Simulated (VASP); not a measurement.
A VASP calculation is set up with these files.

### POSCAR
```
GaN
1
    0.0000000000     2.3052000000     2.3052000000
    2.3052000000     0.0000000000     2.3052000000
    2.3052000000     2.3052000000     0.0000000000
Ga N
1 1
Direct
  0.0000000000   0.0000000000   0.0000000000
  0.2500000000   0.2500000000   0.2500000000
```

### KPOINTS
```
Automatic mesh
0
Monkhorst-Pack
8 7 4
0 0 0
```

### INCAR
```
SYSTEM = GaN
PREC = Accurate
ENCUT = 520
EDIFF = 1E-6
NELM = 100
ALGO = Normal
LREAL = .FALSE.
LASPH = .TRUE.
ISMEAR = 0
SIGMA = 0.05
GGA = PE
LMAXMIX = 4
LWAVE = .FALSE.
LCHARG = .FALSE.
ISIF = 2
```

POTCAR, in this order: Ga_d N (PBE.64 set). Program: vasp_std.

Output of the run:

**standard output**
```
 POSCAR found type information on POSCAR GaN
 POSCAR found :  2 types and       2 ions
 Reading from existing POTCAR
 Reading from existing POTCAR
 LDA part: xc-table for (Slater+PW92), standard interpolation

 -----------------------------------------------------------------------------
|                                                                             |
|           W    W    AA    RRRRR   N    N  II  N    N   GGGG   !!!           |
|           W    W   A  A   R    R  NN   N  II  NN   N  G    G  !!!           |
|           W    W  A    A  R    R  N N  N  II  N N  N  G       !!!           |
|           W WW W  AAAAAA  RRRRR   N  N N  II  N  N N  G  GGG   !            |
|           WW  WW  A    A  R   R   N   NN  II  N   NN  G    G                |
|           W    W  A    A  R    R  N    N  II  N    N   GGGG   !!!           |
|                                                                             |
|     Your reciprocal lattice and k-lattice belong to different lattice       |
|     classes:                                                                |
|                                                                             |
|        The reciprocal lattice is body-centered cubic,                       |
|        whereas your k-lattice is triclinic.                                 |
|                                                                             |
|     Results are often still useful ...                                      |
|                                                                             |
 -----------------------------------------------------------------------------

 POSCAR, INCAR and KPOINTS ok, starting setup
 WAVECAR not read
 entering main loop
       N       E                     dE             d eps       ncg     rms          rms(c)
DAV:   1     0.909740250997E+02    0.90974E+02   -0.98622E+03  3096   0.245E+03
DAV:   2    -0.626162677960E+01   -0.97236E+02   -0.91582E+02  3328   0.361E+02
DAV:   3    -0.139048983526E+02   -0.76433E+01   -0.75931E+01  3327   0.899E+01
DAV:   4    -0.140345934355E+02   -0.12970E+00   -0.12961E+00  3469   0.129E+01
DAV:   5    -0.140365920119E+02   -0.19986E-02   -0.19985E-02  3300   0.140E+00    0.748E+00
DAV:   6    -0.121505697231E+02    0.18860E+01   -0.60223E+00  4448   0.463E+01    0.270E+00
DAV:   7    -0.121535494027E+02   -0.29797E-02   -0.32675E-01  2912   0.839E+00    0.175E+00
DAV:   8    -0.121509259489E+02    0.26235E-02   -0.88345E-02  3377   0.431E+00    0.924E-01
DAV:   9    -0.121444698538E+02    0.64561E-02   -0.21603E-02  4363   0.339E+00    0.248E-01
DAV:  10    -0.121449280330E+02   -0.45818E-03   -0.15533E-03  2975   0.546E-01    0.115E-01
DAV:  11    -0.121448414624E+02    0.86571E-04   -0.29793E-04  4303   0.358E-01    0.820E-03
DAV:  12    -0.121448465262E+02   -0.50638E-05   -0.28892E-05  3197   0.709E-02    0.387E-03
DAV:  13    -0.121448465133E+02    0.12863E-07   -0.12747E-06  2843   0.115E-02
   1 F= -.12144847E+02 E0= -.12144847E+02  d E =-.307795E-16
```

**OUTCAR**
```
------------------------ aborting loop because EDIFF is reached ----------------------------------------
  FORCE on cell =-STRESS in cart. coord.  units (eV):
  Direction    XX          YY          ZZ          XY          YZ          ZX
  --------------------------------------------------------------------------------------
  Total       -0.9507356     -0.9507356     -0.9507356      0.0000000     -0.0000000      0.0000000
  in kB      -62.1748194    -62.1748194    -62.1748194      0.0000000     -0.0000000      0.0000000
  external PRESSURE =     -62.1748194 kB  Pullay stress =       0.0000000 kB
  volume of cell :       24.50
      direct lattice vectors                 reciprocal lattice vectors
     0.000000000  2.305200000  2.305200000    -0.216900920  0.216900920  0.216900920
     2.305200000  0.000000000  2.305200000     0.216900920 -0.216900920  0.216900920
     2.305200000  2.305200000  0.000000000     0.216900920  0.216900920 -0.216900920
  FREE ENERGIE OF THE ION-ELECTRON SYSTEM (eV)
  ---------------------------------------------------
  free  energy   TOTEN  =       -12.1448465133 eV

  energy  without entropy=      -12.1448465133  energy(sigma->0) =      -12.14484651
```
(Selected blocks of OUTCAR.)

Task: Read input and log: which fault does this run have?
A. ICHARG = 11 asks for a fixed density, but there is no CHGCAR
B. the mesh has unequal divisions along equivalent axes and breaks the lattice's symmetry
C. ALGO = VeryFast starts from random orbitals with almost no delay (NELMDL = -1)
D. the lattice vectors form a left-handed set

Result: B, the mesh has unequal divisions along equivalent axes and breaks the lattice's symmetry. The run ends without an error. Against the sound run, the energy per atom (σ→0) drops by 0.005 eV/atom; the pressure increases by 0.01 GPa; the band gap read from the mesh's k-points rises by 1.34 eV, only because this mesh misses Γ, where both band edges lie.

To mend it, correct KPOINTS.
KPOINTS:
```
Automatic mesh
0
Gamma
8 8 8
0 0 0
```
The mended run (PBE GGA, plane waves, VASP's PBE PAW potentials (set 64)) converges, and its OSZICAR ends with
```
   1 F= -.12134120E+02 E0= -.12134120E+02  d E =-.128475E-10
```

The compound is GaN in the zinc blende structure, a metastable form; wurtzite is the usual one. The cell was not relaxed at this level.
